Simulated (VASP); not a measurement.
Method: PBE GGA, VASP's PBE PAW potentials (set 64) (plane waves; VASP).

A VASP calculation is set up with these files.

**POSCAR**
```
PbS(110) slab
1
    4.2466540690     0.0000000000     0.0000000000
    0.0000000000     6.0056761798     0.0000000000
    0.0000000000     0.0000000000    27.9058121569
Pb S
6 6
Direct
  0.0000000000   0.0000000000   0.3112167687
  0.5000000000   0.5000000000   0.3785273987
  0.0000000000   0.0000000000   0.4660041340
  0.5000000000   0.5000000000   0.5339958660
  0.0000000000   0.0000000000   0.6214726013
  0.5000000000   0.5000000000   0.6887832313
  0.5000000000   0.0000000000   0.3765182618
  0.0000000000   0.5000000000   0.3143540081
  0.5000000000   0.0000000000   0.5314409535
  0.0000000000   0.5000000000   0.4685590465
  0.5000000000   0.0000000000   0.6856459919
  0.0000000000   0.5000000000   0.6234817382
```

KPOINTS:
```
Automatic
0
gamma
5 4 1
0 0 0
```

**INCAR**
```
ALGO = Normal
DIPOL = 0.5 0.5 0.5
EDIFF = 1E-6
ENCUT = 400
GGA = PE
IDIPOL = 3
ISMEAR = 0
LASPH = .TRUE.
LCHARG = .FALSE.
LDIPOL = .TRUE.
LMAXMIX = 4
LORBIT = 11
LREAL = .FALSE.
LVHAR = .TRUE.
LWAVE = .FALSE.
NELM = 100
NELMIN = 4
PREC = Normal
SIGMA = 0.05
SYSTEM = PbS(110) slab
```

POTCAR, in this order: Pb_d S (PBE.64 set). Program: vasp_std. Read from the step before: WAVECAR.

The run wrote:

### OSZICAR
```
       N       E                     dE             d eps       ncg     rms          rms(c)
DAV:   1    -0.517002015922E+02   -0.51700E+02   -0.12833E-06  1128   0.291E-03    0.199E-04
DAV:   2    -0.517002016094E+02   -0.17148E-07   -0.53810E-08   928   0.122E-03    0.164E-04
DAV:   3    -0.517002016081E+02    0.13024E-08   -0.18408E-08   800   0.599E-04    0.169E-04
DAV:   4    -0.517002016109E+02   -0.28303E-08   -0.77308E-09   776   0.452E-04
   1 F= -.51700202E+02 E0= -.51700202E+02  d E =-.256560E-11
```

### OUTCAR
```
------------------------ aborting loop because EDIFF is reached ----------------------------------------
  FORCE on cell =-STRESS in cart. coord.  units (eV):
  Direction    XX          YY          ZZ          XY          YZ          ZX
  --------------------------------------------------------------------------------------
  Total       -1.3168667     -0.4797273      0.7182276      0.0000000      0.0000000      0.0000000
  in kB       -2.9644827     -1.0799448      1.6168481      0.0000000      0.0000000      0.0000000
  external PRESSURE =      -0.8091931 kB  Pullay stress =       0.0000000 kB
  volume of cell :      711.71
      direct lattice vectors                 reciprocal lattice vectors
     4.246654069  0.000000000  0.000000000     0.235479505  0.000000000  0.000000000
     0.000000000  6.005676180  0.000000000     0.000000000  0.166509144  0.000000000
     0.000000000  0.000000000 27.905812157     0.000000000  0.000000000  0.035834829
 POSITION                                       TOTAL-FORCE (eV/Angst)
 -----------------------------------------------------------------------------------
      0.00000      0.00000      8.68476         0.000000      0.000000      0.154089
      2.12333      3.00284     10.56311         0.000000      0.000000      0.003825
      0.00000      0.00000     13.00422         0.000000      0.000000     -0.060163
      2.12333      3.00284     14.90159         0.000000      0.000000      0.060163
      0.00000      0.00000     17.34270         0.000000      0.000000     -0.003825
      2.12333      3.00284     19.22106         0.000000      0.000000     -0.154089
      2.12333      0.00000     10.50705         0.000000      0.000000     -0.276242
      0.00000      3.00284      8.77230         0.000000      0.000000     -0.048685
      2.12333      0.00000     14.83029         0.000000      0.000000     -0.004937
      0.00000      3.00284     13.07552         0.000000      0.000000      0.004937
      2.12333      0.00000     19.13351         0.000000      0.000000      0.048685
      0.00000      3.00284     17.39876         0.000000      0.000000      0.276242
 -----------------------------------------------------------------------------------
    total drift:                                0.000000     -0.000000      0.000000
  FREE ENERGIE OF THE ION-ELECTRON SYSTEM (eV)
  ---------------------------------------------------
  free  energy   TOTEN  =       -51.7002016109 eV

  energy  without entropy=      -51.7002016109  energy(sigma->0) =      -51.70020161

 total charge

# of ion       s       p       d       tot
------------------------------------------
    1        1.451   0.541   9.834  11.827
    2        1.474   0.537   9.843  11.854
    3        1.474   0.523   9.842  11.839
    4        1.474   0.523   9.842  11.839
    5        1.474   0.537   9.843  11.854
    6        1.451   0.541   9.834  11.827
    7        1.349   2.329   0.000   3.679
    8        1.350   2.329   0.000   3.678
    9        1.350   2.334   0.000   3.685
   10        1.350   2.334   0.000   3.685
   11        1.350   2.329   0.000   3.678
   12        1.349   2.329   0.000   3.679
--------------------------------------------------
tot         16.897  17.188  59.037  93.122
```
(Selected blocks of OUTCAR.)

OUTCAR:
```
 val. band max:       -0.2590811349   @ k =   0.0000   0.5000   0.0000

 cond. band min:       0.9148311164   @ k =   0.0000   0.5000   0.0000


 Fermi energy:        -0.0309465926

 k-point     1 :       0.0000    0.0000    0.0000
  band No.  band energies     occupation
      1     -16.9760      2.00000
      2     -16.9760      2.00000
      3     -16.9704      2.00000
      4     -16.9704      2.00000
      5     -16.9383      2.00000
      6     -16.9381      2.00000
      7     -16.9041      2.00000
      8     -16.9040      2.00000
      9     -16.8944      2.00000
     10     -16.8944      2.00000
     11     -16.7220      2.00000
     12     -16.6285      2.00000
     13     -16.6263      2.00000
     14     -16.6232      2.00000
     15     -16.6229      2.00000
     16     -16.6155      2.00000
     17     -16.6129      2.00000
     18     -16.6115      2.00000
     19     -16.5984      2.00000
     20     -16.5748      2.00000
     21     -16.4145      2.00000
     22     -16.4131      2.00000
     23     -16.3459      2.00000
     24     -16.3454      2.00000
     25     -16.3238      2.00000
     26     -16.3238      2.00000
     27     -16.3152      2.00000
     28     -16.3149      2.00000
     29     -16.3112      2.00000
     30     -16.3104      2.00000
     31     -13.1098      2.00000
     32     -12.8901      2.00000
     33     -12.6108      2.00000
     34     -11.6384      2.00000
     35     -11.4551      2.00000
     36     -11.4494      2.00000
     37      -8.0874      2.00000
     38      -7.7252      2.00000
     39      -7.2664      2.00000
     40      -7.0554      2.00000
     41      -6.5067      2.00000
     42      -6.0917      2.00000
     43      -4.6216      2.00000
     44      -4.3077      2.00000
     45      -3.9515      2.00000
     46      -3.0088      2.00000
     47      -2.7098      2.00000
     48      -2.6645      2.00000
     49      -2.4820      2.00000
     50      -2.3205      2.00000
     51      -2.1066      2.00000
...
```

The run did not end as a converged relaxation.  Unless said otherwise, spin-orbit coupling is left out, though it shifts the bands of the heavy elements here.

The cell is a thin slab with vacuum, built from PbS (rock salt): (110) face.
